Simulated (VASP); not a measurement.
Given:

```
CELL_PARAMETERS angstrom
      2.72000     0.00000     0.00000
      0.00000     2.72000     0.00000
      0.00000     0.00000     3.72000
ATOMIC_POSITIONS crystal
  Fe 0.00000 0.00000 0.00000
  Pd 0.50000 0.50000 0.50000
```
Starting moments (μB, in the order of the record's atoms Fe Pd): 3.0 0.0.

The numbers are results of PBEsol GGA, VASP's PBE PAW potentials (set 64) (plane waves; VASP), not measurements. Run with 400 eV cut-off, 12×12×9 Γ-centred mesh, first-order Methfessel-Paxton smearing of 0.10 eV, potentials Fe Pd.

Energy and stress use the plane-wave basis of the starting cell.

The ions, cell shape and volume are relaxed. Predict the relaxed structure.

```
CELL_PARAMETERS angstrom
      2.66520     0.00000     0.00000
      0.00000     2.66520     0.00000
      0.00000     0.00000     3.70690
ATOMIC_POSITIONS crystal
  Fe 0.00000 0.00000 0.00000
  Pd 0.50000 0.50000 0.50000
```
Space group P4/mmm (123), at a tolerance of 0.03 Å. The cell ends with 3.25 μB, on the sites 2.89 0.32 μB.

How do energy and volume change from the first to the last step?

The energy (σ→0) changes by -16.3 meV/atom and the volume by -4.3 %, in 12 ionic steps.

The compound is FePd in the L1_0 structure. This run relaxes it. Symmetry was kept, so distortions that lower it aren't found.
